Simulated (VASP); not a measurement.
Calculation: PBE GGA, VASP's PBE PAW potentials (set 64) (plane waves; VASP 6.6.1).

The input files of a VASP run:

KPOINTS:
```
Automatic
0
Gamma
 17 17 17
```

POSCAR:
```
TiN
1
    0.0000000000     2.1414070000     2.1414070000
    2.1414070000     0.0000000000     2.1414070000
    2.1414070000     2.1414070000     0.0000000000
Ti N
1 1
Direct
  0.0000000000   0.0000000000   0.0000000000
  0.5000000000   0.5000000000   0.5000000000
```

**INCAR**
```
! general
SYSTEM  = TiN
PREC    = Accurate
ENCUT   = 400
LREAL   = .FALSE.
LASPH   = .TRUE.

! electronic loop
EDIFF   = 1E-6
NELM    = 100
ALGO    = Normal
LMAXMIX = 4

! smearing
ISMEAR  = -1
SIGMA   = 0.05

! functional
GGA     = PE

! ions
ISIF    = 2

! output
LWAVE   = .FALSE.
LCHARG  = .FALSE.
```

POTCAR, in this order: Ti_sv N (PBE.64 set). Program: vasp_std.

What VASP printed:

File OSZICAR:
```
       N       E                     dE             d eps       ncg     rms          rms(c)
DAV:   1     0.124211721703E+03    0.12421E+03   -0.76702E+03  3984   0.141E+03
DAV:   2    -0.139169260305E+02   -0.13813E+03   -0.13211E+03  4200   0.378E+02
DAV:   3    -0.243573005018E+02   -0.10440E+02   -0.10165E+02  4840   0.105E+02
DAV:   4    -0.247871089271E+02   -0.42981E+00   -0.42587E+00  5328   0.205E+01
DAV:   5    -0.248023358604E+02   -0.15227E-01   -0.15226E-01  5180   0.327E+00    0.177E+01
DAV:   6    -0.199902789905E+02    0.48121E+01   -0.32482E+01  4816   0.697E+01    0.680E+00
DAV:   7    -0.196659397631E+02    0.32434E+00   -0.35893E+00  4692   0.234E+01    0.460E+00
DAV:   8    -0.197336064366E+02   -0.67667E-01   -0.11736E+00  4348   0.153E+01    0.355E+00
DAV:   9    -0.196298011190E+02    0.10381E+00   -0.29220E-01  4320   0.799E+00    0.100E+00
DAV:  10    -0.196267896059E+02    0.30115E-02   -0.70265E-02  4384   0.378E+00    0.523E-01
DAV:  11    -0.196253658338E+02    0.14238E-02   -0.73320E-03  4540   0.111E+00    0.134E-01
DAV:  12    -0.196253068621E+02    0.58972E-04   -0.11632E-03  5464   0.515E-01    0.490E-02
DAV:  13    -0.196252866411E+02    0.20221E-04   -0.21973E-04  5204   0.213E-01    0.176E-02
DAV:  14    -0.196252862140E+02    0.42706E-06   -0.11474E-05  4588   0.430E-02    0.317E-03
DAV:  15    -0.196252860183E+02    0.19577E-06   -0.96158E-07  3068   0.119E-02
   1 F= -.19625286E+02 E0= -.19621759E+02  d E =-.705408E-02
```

**OUTCAR**
```
------------------------ aborting loop because EDIFF is reached ----------------------------------------
  FORCE on cell =-STRESS in cart. coord.  units (eV):
  Direction    XX          YY          ZZ          XY          YZ          ZX
  --------------------------------------------------------------------------------------
  Total       -1.2784249     -1.2784249     -1.2784249     -0.0000000     -0.0000000      0.0000000
  in kB     -104.2937222   -104.2937222   -104.2937222     -0.0000000     -0.0000000      0.0000000
  external PRESSURE =    -104.2937222 kB  Pullay stress =       0.0000000 kB
  volume of cell :       19.64
      direct lattice vectors                 reciprocal lattice vectors
     0.000000000  2.141407000  2.141407000    -0.233491345  0.233491345  0.233491345
     2.141407000  0.000000000  2.141407000     0.233491345 -0.233491345  0.233491345
     2.141407000  2.141407000  0.000000000     0.233491345  0.233491345 -0.233491345
 POSITION                                       TOTAL-FORCE (eV/Angst)
 -----------------------------------------------------------------------------------
      0.00000      0.00000      0.00000        -0.000000      0.000000      0.000000
      2.14141      2.14141      2.14141         0.000000     -0.000000     -0.000000
 -----------------------------------------------------------------------------------
    total drift:                                0.000000     -0.000000      0.000000
  FREE ENERGIE OF THE ION-ELECTRON SYSTEM (eV)
  ---------------------------------------------------
  free  energy   TOTEN  =       -19.6252860183 eV

  energy  without entropy=      -19.6182319386  energy(sigma->0) =      -19.62175898
```
(Selected blocks of OUTCAR.)

At this cut-off the stress carries a Pulay error, which pulls relaxed volumes low.

The structure comes from a computed database's TiN entry; how it stands against other phases isn't given here. The cell was not relaxed at this level. The electron count is odd and the run is not spin-polarised, which forces a metal.
